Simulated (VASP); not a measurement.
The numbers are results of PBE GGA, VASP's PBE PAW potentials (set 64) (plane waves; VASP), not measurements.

Input for VASP

### POSCAR
```
SrTe
1.0
  0.0000000000  10.1560980000  10.1560980000
  3.3853660000   0.0000000000   3.3853660000
  3.3853660000   3.3853660000   0.0000000000
Sr Te
3 3
Cart
  0.0000000000   0.0000000000   0.0000000000
  0.0000000000   3.3853626146   3.3853626146
  0.0000000000   6.7707353854   6.7707353854
  3.3853660000   3.3853693854   3.3853693854
  3.3853660000   6.7707320000   6.7707320000
  3.3853660000  10.1560946146  10.1560946146
```

File KPOINTS:
```
Regular mesh
0
Gamma
  3 9 9
0 0 0
```

INCAR:
```
SYSTEM  =  SrTe
PREC  =  Accurate; ENCUT  =  300; LREAL  =  .FALSE.
LASPH  =  .TRUE.
EDIFF  =  1E-6; NELM  =  100; ALGO  =  Normal
LMAXMIX  =  4
ISMEAR  =  0; SIGMA  =  0.01
GGA  =  PE
ISIF  =  2
LWAVE  =  .FALSE.; LCHARG  =  .FALSE.
```

POTCAR, in this order: Sr_sv Te (PBE.64 set). Program: vasp_std.

Question: Estimate the energy per atom (σ→0).

Answer: 
The energy per atom (σ→0) is -4.133 eV/atom.

**OSZICAR**
```
...
DAV:   9    -0.247957615001E+02   -0.13434E-02   -0.57441E-03  2432   0.310E-01    0.183E-01
DAV:  10    -0.247966249729E+02   -0.86347E-03   -0.70287E-04  2004   0.131E-01    0.652E-02
DAV:  11    -0.247968183980E+02   -0.19343E-03   -0.17820E-04  1984   0.598E-02    0.188E-02
DAV:  12    -0.247968404651E+02   -0.22067E-04   -0.25430E-05  2304   0.219E-02    0.728E-03
DAV:  13    -0.247968418085E+02   -0.13434E-05   -0.36992E-06  1816   0.743E-03    0.400E-03
DAV:  14    -0.247968407121E+02    0.10964E-05   -0.29942E-07  1240   0.274E-03    0.169E-03
DAV:  15    -0.247968409109E+02   -0.19877E-06   -0.19195E-07  1240   0.158E-03
   1 F= -.24796841E+02 E0= -.24796841E+02  d E =-.279331E-19
```

The structure comes from a computed database's SrTe entry; how it stands against other phases isn't given here. The cell was not relaxed at this level. The run is one of a series of settings (here a 3×1×1 supercell of the base run's rock-salt primitive cell, with its 9×9×9 Γ-centred mesh divided to match, 3×9×9), some of them coarse on purpose.
